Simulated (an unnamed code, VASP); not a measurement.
Sc2CS2: VASP beside the unnamed code

```
Sc C S
1.0
     3.46626    0.00000    0.00000
    -1.73313    3.00187    0.00000
     0.00000    0.00000   36.32043
Sc C S
2 1 2
Direct
  0.33333 0.66667 0.50477
  0.66667 0.33333 0.43134
  0.00000 0.00000 0.46806
  0.66667 0.33333 0.54511
  0.33333 0.66667 0.39100
```

The cell was built by a generator and needn't be a form met in nature.

Alike in both runs: functional PBE; dispersion D3(BJ); k mesh 12 × 12 × 1; occupations gaussian, width 0.1 eV; no spin polarisation.

The unnamed code relaxed the structure, and its values are those at the end. VASP's run is a single point on that final structure, the one shown.

|  | VASP | unnamed code |
| --- | --- | --- |
| version | VASP 6.6.1 | unnamed code |
| potentials or method | VASP PAW PBE potentials, release 64 (Sc_sv, C, S) | scalar-relativistic, plane waves, PAW |
| plane-wave cutoff (eV) | 520 | 420 |
| valence electrons in the cell | 38 | 38 |

The unnamed code gave:

```
gap on the k mesh at the Fermi level (eV) : none
rms of the force components (eV/Å)        : 0.000
```

Q: Which values does VASP return?

A: gap on the k mesh at the Fermi level (eV): none; rms of the force components (eV/Å): 0.012.

A gap of «none» marks a metal or a gap that the smearing closes. The functional is the same, so the differences come from potentials, cutoffs and numerics.
